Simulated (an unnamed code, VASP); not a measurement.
# Cross-check of SnTeS between VASP and the unnamed code, part 2 of 2

Aim: how closely do two programs agree when they are given the same cell, functional and k mesh? The cell is taken from a series of runs on this material, whose earlier steps may have relaxed, scaled, displaced or heated it; both programs get it as it stands.

VASP 6.6.1 and the unnamed code.

So far: Set-up; VASP: zone-centre phonons, PBE, pair 1.

### Step 3. The unnamed code: zone-centre phonons, PBE, pair 1

Level of this step: the unnamed code beside VASP: Kohn-Sham DFT, plane waves, PBE (unnamed code).

The unnamed code runs on its PAW soft_1 files.

The same cell, functional, mesh and smearing now go to the unnamed code, which takes its cutoff from its data sets.

input.yaml

```yaml
crystal:
  lattice:
    - [3.8950912418, 0.0, 0.0]
    - [-1.9475456209, 3.3732479654, 0.0]
    - [0.0, 0.0, 30.0]
  atoms:
    - { symbol: Sn, position: [0.0, 0.0, 0.3374835648] }
    - { symbol: S, position: [0.3333333333, 0.6666666667, 0.3848550529] }
    - { symbol: Te, position: [0.6666666667, 0.3333333333, 0.2743280489] }
  periodic: [true, true, false]
kpoints:
  mp_grid: { grid: [12, 12, 1] }
hamiltonian:
  xc: pbe
  pseudopotentials: { kind: paw, paw: { folder: soft_1 } }
scf:
  occupations: { method: methfessel_paxton, width: 0.2 }
output:
  eigenvalues: true
phonons:
  method: dfpt
```

On the command line:

```bash
> dft run input.yaml --threads 8 --pin off --max-ram 16384MiB --backend cpu --events-out ev --progress --plain --runs-dir out
```

Numbers of over 12 decimals in the logs are rounded to 6 here.

What it wrote:

```text
Engine: dft, aarch64-unknown-linux-gnu
Pseudopotentials: kind: paw
Pseudopotential: Sn, paw, valence charge 14, recommended cutoff 420 eV (normal), soft_1/Sn.paw
Pseudopotential: S, paw, valence charge 6, recommended cutoff 420 eV (normal), soft_1/S.paw
Pseudopotential: Te, paw, valence charge 16, recommended cutoff 420 eV (normal), soft_1/Te.paw
Functional definition: PBE
  parameter kappa = 0.804
  parameter beta = 0.066725
  exchange = pbe_x(kappa = kappa, mu = beta*pi^2/3)
  correlation = pbe_c(beta = beta)
Crystal: 3 atoms, lattice volume = 394.173 Å³
Basis set: ecut = 420 eV, 7805 PW (Γ), exchange–correlation on 54×54×432 points (8 copies of the dense FFT grid, shifted against one another)
Bands: 22, of which v1, the nominal top of the filled ones, is band 18 counted from 1 (17 counted from 0)
Symmetry: 6 space group operations
k-points: 43 of 144 (irreducible under 2 space group operations, time reversal used)
Non-local potential: Sn, projectors of the file, l = 0: 2, l = 1: 2, l = 2: 2, l = 3: 1
Non-local potential: S, projectors of the file, l = 0: 2, l = 1: 2, l = 2: 1
Non-local potential: Te, projectors of the file, l = 0: 2, l = 1: 2, l = 2: 2, l = 3: 1
PAW form: soft (Blöchl's): semilocal exchange-correlation on the pseudo side does not see the compensation charge
PAW one-centre angular grid: Sn, 590 points (default); XC on 64 Gauss nodes
PAW one-centre angular grid: S, 110 points (default); XC on 64 Gauss nodes
PAW one-centre angular grid: Te, 590 points (default); XC on 64 Gauss nodes
Initial density: superposition of atomic densities (neutral atoms: chi_scale 0, normalization atom)
Initial wavefunctions: pseudopotential atomic-orbital guess
Functional: x = pbe(κ = 0.804, μ = 0.219515), c = pbe(β = 0.066725)
SCF iter   1: F=—  HF=-13907.177712 eV  |F-HF|=—  |Δ(HF+E_count)|=         —  Δρ=1.37e-2  dr2=1.63e0  ethr=3.10e-3  ⟨swp⟩=14.3  Hψ=7767  notcnv=0
preconditioner: auto → LDOS  [insulator: Δε(μ)=0.154 eV  Ē_g=8.818 eV  σ=0.200 eV  W_gap=0.60  n_scr=16 (ndim 8)  ℏωp=7.5 eV  f_vac=0.753  D(μ)=1.29/eV (n_scr^D=6)  ε∞_Penn≈1.7  β→1.0]
SCF iter   2: F=—  HF=-13906.939723 eV  |F-HF|=—  |Δ(HF+E_count)|=   2.38e-1  S|Δr|=    0.00e0  Δρ=7.83e-3  dr2=7.08e-1  ethr=3.10e-3  ⟨swp⟩=5.0  Hψ=2567  notcnv=0
SCF iter   3: F=—  HF=-13906.844348 eV  |F-HF|=—  |Δ(HF+E_count)|=   9.54e-2  S|Δr|=    0.00e0  Δρ=1.44e-3  dr2=2.38e-2  ethr=1.97e-3  ⟨swp⟩=2.9  Hψ=1699  notcnv=0
SCF iter   4: F=—  HF=-13906.841992 eV  |F-HF|=—  |Δ(HF+E_count)|=   2.36e-3  S|Δr|=    0.00e0  Δρ=3.59e-4  dr2=1.43e-3  ethr=6.61e-5  ⟨swp⟩=3.3  Hψ=1927  notcnv=0
SCF iter   5: F=—  HF=-13906.841936 eV  |F-HF|=—  |Δ(HF+E_count)|=   5.62e-5  S|Δr|=    0.00e0  Δρ=1.05e-4  dr2=4.79e-5  ethr=3.98e-6  ⟨swp⟩=2.8  Hψ=1753  notcnv=0
SCF iter   6: F=—  HF=-13906.841954 eV  |F-HF|=—  |Δ(HF+E_count)|=   1.86e-5  S|Δr|=    0.00e0  Δρ=2.93e-5  dr2=8.53e-6  ethr=1.33e-7  ⟨swp⟩=3.4  Hψ=2085  notcnv=0
SCF iter   7: F=—  HF=-13906.841959 eV  |F-HF|=—  |Δ(HF+E_count)|=   5.10e-6  S|Δr|=    0.00e0  Δρ=6.98e-6  dr2=2.88e-7  ethr=2.37e-8  ⟨swp⟩=3.0  Hψ=1683  notcnv=0
SCF iter   8: F=—  HF=-13906.842008 eV  |F-HF|=—  |Δ(HF+E_count)|=   4.85e-5  S|Δr|=    0.00e0  Δρ=2.50e-6  dr2=2.58e-8  ethr=8.00e-10  ⟨swp⟩=3.1  Hψ=1938  notcnv=0
SCF iter   9: F=—  HF=-13906.842008 eV  |F-HF|=—  |Δ(HF+E_count)|=   1.01e-7  S|Δr|=    0.00e0  Δρ=6.93e-7  dr2=2.31e-9  ethr=7.16e-11  ⟨swp⟩=2.9  Hψ=1868  notcnv=0
SCF iter  10: F=—  HF=-13906.842008 eV  |F-HF|=—  |Δ(HF+E_count)|=   5.27e-9  S|Δr|=    0.00e0  Δρ=1.69e-7  dr2=6.61e-11  ethr=6.42e-12  ⟨swp⟩=3.7  Hψ=2301  notcnv=0
SCF iter  11: F=-13906.842008 eV  HF=-13906.842008 eV  |F-HF|=3.82e-10  |Δ(HF+E_count)|=   3.31e-9  S|Δr|=    0.00e0  Δρ=3.60e-8  dr2=4.05e-12  ethr=1.00e-12  ⟨swp⟩=14.8  Hψ=7616  notcnv=0
SCF 1 converged in 11 iterations: F = -13906.842008 eV  dr2 = 4.05e-12
  greatest PAW one-centre occupation: 0.998 electrons in one spin orbital (limit 2), on the Te atom at site 2 (counted from 0), in its partial waves of l = 2
DFPT response loops at Γ: preconditioner auto → none (partly filled bands, converged f_vac=0.758); β = 0.50; Broyden in place of MSR1
SCF converged after 11 iterations
Stability not checked: this state was not tested for a lower state beside it, because cold or Methfessel-Paxton smearing, or corrected tetrahedra, fill the levels in a way that the test cannot read (fill_not_monotonic; see scf.lower_state_search)
Free energy (F): -13906.842008 eV
Harris-Foulkes:  -13906.842008 eV  (|F-HF|=3.82e-10)
Internal energy: -13906.841255 eV  (E = F + TS)
E sigma→0 (E₀):  -13906.841820 eV
Entropy (-TS):   -0.000753 eV (-0.251 meV/atom)
Fermi energy:    -5.213771 eV
--- Per-component energies (eV) ---
  E_band       = -855.467750
  E_kinetic    = 443.611044
  E_local      = -55871.181616  (includes V_loc(G=0)·N_el)
  E_nonlocal   = 245.294238
  E_hartree    = 27660.124089
  E_xc         = -335.232743
  E_vxc        = -262.276203  (∫ρ·V_xc dr)
  E_paw        = -9650.594524  (= ΣΔE_a)
  E_vpaw       = -731.163796  (= ΣTr[D̂ρ^β])
  E_aug_tail   = 0.000387  (compensation charges beyond the density's cutoff)
  E_ewald      = 23601.137871
  E_smearing   = -0.000753  (= −TS)
  E_closure    = -0.000000  (closes the sum)
  Σ components = -13906.842008   (vs F -13906.842008, Δ=0.00e0)
--- Band table (eV; the first three rows and the last of 43) ---
  k-point 0: bands = [... 14 lower, -7.0868, -7.0868, -4.9969, -4.9969, -4.7647, -2.2909, -1.5733, -1.5733]
  k-point 1: bands = [... 14 lower, -7.1856, -7.1057, -5.6191, -5.0794, -4.4060, -2.0465 (-2.0465°), -1.5838, -1.4212]
  k-point 2: bands = [... 14 lower, -7.4348, -7.0602, -6.6021, -5.2809, -4.0995, -2.2268, -1.0755, -1.0020]
  k-point 42: bands = [... 14 lower, -9.1383, -8.2495, -7.1454, -6.4290, -4.3902, -1.5244, -0.8286, -0.3795]
  ° read free of the cell's end (the report's vacuum.weakly_bound_levels)
--- Phonons (Γ-DFPT): 6 representative perturbations + reference, on 43 of 144 k-points (Σ response iterations 27) ---
  k mesh reduced under 2 symmetry operations, with k and −k counted as one. Each operation leaves every solved perturbation unchanged. A smaller set is not used because it would not reduce the number of displacements times k-points to solve
  ASR residual: 4.974e-5 → 0.000e0 eV/Å²; symmetrization residual: 1.481e-5 eV/Å²
  ASR residual per site (eV/Å²): 3.19e-5 4.97e-5 2.61e-5
  Γ frequencies (cm⁻¹): 0.00 0.00 0.00 83.95 83.95 136.01 158.83 158.83 284.59
  non-analytic LO–TO correction: not included (Born effective charges unavailable; polar crystals: no LO–TO splitting at Γ)
```

The job ended after 89 s (8 threads of Arm Neoverse N1, shared host; peak memory 1.9 GiB).

### Step 4. Side by side

Known differences besides the potentials themselves: the unnamed code cuts the interaction across the vacuum, VASP repeats the sheet without a dipole correction; the data sets hold 36 valence electrons in the unnamed code (on its PAW soft_1 files) and 26 in VASP; the cutoff is 420 eV in the unnamed code and 500 eV in VASP. Total energies have different zeros and are not compared.

The two programs side by side:

```csv
quantity,unnamed code,VASP,difference
optical mode 1 to 2 (cm⁻¹),84.0,84.4,-0.55 %
optical mode 3 (cm⁻¹),136.0,136.5,-0.39 %
optical mode 4 to 5 (cm⁻¹),158.8,157.6,+0.80 %
optical mode 6 (cm⁻¹),284.6,285.0,-0.14 %
```

Modes are paired by rising frequency, not by their patterns, so a pair may set unlike modes beside each other; they are those without the splitting of longitudinal modes. Where the cell holds vacuum, a pressure given here is an average over it and none of the material.

### Step 5. VASP: zone-centre phonons, PBE, pair 2

Second derivatives magnify differences that forces hide, and they need a tight electronic threshold.

INCAR

```
SYSTEM = SnTeS
PREC = Accurate
ENCUT = 500
EDIFF = 1E-08
NELM = 120
ISMEAR = 1
SIGMA = 0.2
LREAL = .FALSE.
ALGO = Normal
GGA = PE
NBANDS = 19
LORBIT = 11
LWAVE = .FALSE.
LCHARG = .FALSE.
ISIF = 2
IBRION = 8
LASPH = .TRUE.
GGA_COMPAT = .FALSE.
NELMDL = -8
KPAR = 2
```

POSCAR

```
SnTeS
1.0
    3.9340421542      0.0000000000      0.0000000000
   -1.9670210771      3.3732479654      0.0000000000
    0.0000000000      0.0000000000     30.0000000000
Sn S Te
1 1 1
Direct
    0.0006986113      0.0013972227      0.3373932687
    0.3337517337      0.6675034675      0.3846113215
    0.6655496548      0.3310993098      0.2746620764
```

KPOINTS

```
Automatic mesh
0
Gamma
12 12 1
0 0 0
```

Potentials, in the order of the species: Sn_d, S and Te (PBE family, release 64).

On the command line:

```bash
> mpirun -np 2 vasp_std
```

What it wrote:

```text
[... set-up lines as in an earlier step ...]
 entering main loop
       N       E                     dE             d eps       ncg     rms          rms(c)
DAV:   1     0.169134941648E+03    0.16913E+03   -0.10026E+04  1978   0.973E+02
DAV:   2     0.800256502539E+01   -0.16113E+03   -0.15714E+03  2169   0.212E+02
DAV:   3    -0.112410530361E+02   -0.19244E+02   -0.19152E+02  2126   0.838E+01
DAV:   4    -0.118563304030E+02   -0.61528E+00   -0.61368E+00  2339   0.179E+01
[...]
DAV:  32    -0.115325130839E+02   -0.50346E-07    0.92261E-11  1812   0.600E-05    0.573E-05
DAV:  33    -0.115325131050E+02   -0.21046E-07    0.25218E-10  1671   0.418E-05    0.233E-05
DAV:  34    -0.115325131123E+02   -0.73710E-08    0.37186E-10  1580   0.261E-05
   1 F= -.11532513E+02 E0= -.11532257E+02  d E =-.769811E-03
 Linear response reoptimize wavefunctions to high precision
DAV:   1    -0.115325131171E+02   -0.47107E-08    0.38152E-10  1733   0.157E-05
DAV:   2    -0.115325131171E+02   -0.14552E-10    0.40056E-10  1291   0.597E-06
 Linear response DOF=           9
 Linear response progress:
[...]
RMM:   9    -0.427415846890E-01   -0.26832E-06    0.47887E-08  3295   0.181E-04    0.233E-05
RMM:  10    -0.427415419703E-01    0.42719E-07    0.85555E-08  3515   0.515E-05    0.116E-05
RMM:  11    -0.427415483451E-01   -0.63748E-08   -0.63455E-08  3312   0.244E-05    0.316E-06
 first order change of Fermi-energy  -0.28135E-01
 force on displaced ion       3 direction 2 :  -0.000  -1.743  -0.034
 Linear response progress:
  Degree of freedom:   9/  9
       N       E                     dE             d eps       ncg     rms          rms(c)
RMM:   1    -0.769765903728E-01   -0.76977E-01    0.41496E-02  3726   0.101E+00
RMM:   2    -0.765300821103E-01    0.44651E-03   -0.19071E-03  3107   0.218E-01    0.931E-02
RMM:   3    -0.764417737391E-01    0.88308E-04   -0.17465E-04  3067   0.742E-02    0.625E-02
RMM:   4    -0.765554840386E-01   -0.11371E-03   -0.52057E-05  2959   0.383E-02    0.306E-02
[...]
RMM:  15    -0.765347803361E-01   -0.55107E-07    0.11739E-08  3325   0.635E-05    0.145E-05
RMM:  16    -0.765347638185E-01    0.16518E-07    0.30825E-08  3517   0.203E-05    0.775E-06
RMM:  17    -0.765347556317E-01    0.81868E-08   -0.94824E-09  3203   0.263E-05    0.329E-06
 first order change of Fermi-energy  -0.72133E+00
 force on displaced ion       3 direction 3 :  -0.000  -0.033  -4.739
 Linear response finished
```

OUTCAR, selected parts (step 5):

```text
  Total       -0.3191431     -0.2084178      0.0026541      0.0000000     -0.0006051      0.0000000
  in kB       -1.2843623     -0.8387583      0.0106810      0.0000000     -0.0024352      0.0000000
  external PRESSURE =      -0.7041465 kB  Pullay stress =       0.0000000 kB

 POSITION                                       TOTAL-FORCE (eV/Angst)
 -----------------------------------------------------------------------------------
     -0.00000      0.00471     10.12180         0.000000      0.000410     -0.002081
     -0.00000      2.25165     11.53834        -0.000000     -0.000536      0.007876
      1.96702      1.11688      8.23986        -0.000000      0.000126     -0.005795
 -----------------------------------------------------------------------------------
    total drift:                                0.000016     -0.000079     -0.001046

[... 2 further parts left out ...]
```

### Step 6. The unnamed code: zone-centre phonons, PBE, pair 2

The same cell, functional, mesh and smearing now go to the unnamed code, which takes its cutoff from its data sets.

The cell is taken from a series of runs on this material, whose earlier steps may have relaxed, scaled, displaced or heated it; both programs get it as it stands.

input.yaml, the sections that differ from step 3:

```yaml
crystal:
  lattice:
    - [3.9340421542, 0.0, 0.0]
    - [-1.9670210771, 3.3732479654, 0.0]
    - [0.0, 0.0, 30.0]
  atoms:
    - { symbol: Sn, position: [0.0006986113, 0.0013972227, 0.3373932687] }
    - { symbol: S, position: [0.3337517338, 0.6675034675, 0.3846113215] }
    - { symbol: Te, position: [0.6655496549, 0.3310993098, 0.2746620764] }
  periodic: [true, true, false]
# kpoints, hamiltonian, scf, output, phonons: as in step 3
```

On the command line:

```bash
> dft run input.yaml --threads 8 --pin off --max-ram 16384MiB --backend cpu --events-out ev --progress --plain --runs-dir out
```

What it wrote:

```text
zone centre: on kpoints.mp_grid the ground state, and the responses unless they are solved on pairs of k-points, stand on 43 of the mesh's 144 k-points, reduced under 2 symmetry operations, with k and −k counted as one. Each operation leaves every solved displacement unchanged or reverses it
[...]
Crystal: 3 atoms, lattice volume = 398.115 Å³
[...]
k-point 2: bands = [... 14 lower, -7.4864, -7.0189, -6.6268, -5.3877, -4.1624, -2.2927, -1.1641, -1.0221]
  k-point 42: bands = [... 14 lower, -9.1161, -8.2624, -7.1276, -6.4160, -4.3842, -1.5141, -0.8061, -0.3769]
  ° read free of the cell's end (the report's vacuum.weakly_bound_levels)
[...]
ASR residual: 6.133e-5 → 0.000e0 eV/Å²; symmetrization residual: 1.200e-5 eV/Å²
  ASR residual per site (eV/Å²): 6.13e-5 5.11e-5 2.66e-5
  Γ frequencies (cm⁻¹): 0.00 0.00 0.00 82.71 85.70 136.06 152.43 157.59 281.74
[...]
[key lines of the parts left out:]
SCF converged after 11 iterations
Free energy (F): -13906.840519 eV
Fermi energy:    -5.257990 eV
```

Elapsed: 2 min, on 8 threads of Arm Neoverse N1, shared host; peak memory 1.9 GiB.

### Step 7. Side by side

What differs besides the data sets and the points named for the pairs above, as far as they apply: the data sets hold 36 valence electrons in the unnamed code (on its PAW soft_1 files) and 26 in VASP. Total energies have different zeros and are not compared.

Compared:

```csv
quantity,unnamed code,VASP,difference
optical mode 1 (cm⁻¹),82.7,83.0,-0.40 %
optical mode 2 (cm⁻¹),85.7,86.0,-0.36 %
optical mode 3 (cm⁻¹),136.1,136.6,-0.39 %
optical mode 4 (cm⁻¹),152.4,150.7,+1.17 %
optical mode 5 (cm⁻¹),157.6,156.2,+0.90 %
optical mode 6 (cm⁻¹),281.7,282.1,-0.13 %
```

Modes are paired by rising frequency, not by their patterns, so a pair may set unlike modes beside each other; they are those without the splitting of longitudinal modes. Where the cell holds vacuum, a pressure given here is an average over it and none of the material.

### Step 8. Summary of results

```json
{
  "r.m.s. difference of the optical zone-centre modes, each program's sorted by frequency (zone-centre phonons, PBE, pair 1)": "0.82 cm⁻¹",
  "difference in optical mode 4 to 5 (zone-centre phonons, PBE, pair 1)": "+0.8 %",
  "r.m.s. difference of the optical zone-centre modes, each program's sorted by frequency (zone-centre phonons, PBE, pair 2)": "0.98 cm⁻¹",
  "difference in optical mode 4 (zone-centre phonons, PBE, pair 2)": "+1.2 %"
}
```

In words: The r.m.s. difference of the optical zone-centre modes, each program's sorted by frequency is 0.82 cm⁻¹ (zone-centre phonons, PBE, pair 1). The data sets hold unlike numbers of valence electrons (36 in the unnamed code and 26 in VASP), so part of the differences may come from the potentials. Among the rows given in per cent, the largest difference of the zone-centre phonons, PBE, pair 1 pair is in optical mode 4 to 5, +0.8 %. Among the rows given in per cent, the largest difference of the zone-centre phonons, PBE, pair 2 pair is in optical mode 4, +1.2 %. Such differences can come from data sets, numerical settings and the points named under the comparisons, not from the functional's error against experiment.

[Lines on the potential files, build, host, timing and source positions are cut from VASP's logs without a mark.]

[Logs are printed without paths, hosts, clocks, repeated set-up lines and the standing remarks that a program may print on its own settings, such as how far it seeks lower states.]

[Hosts, paths, dates, database ids (printed as entryN), source tags and the programs' standing remarks are cut or masked in the printed files.]

[VASP runs that did not converge can be left out without a line of their own.]
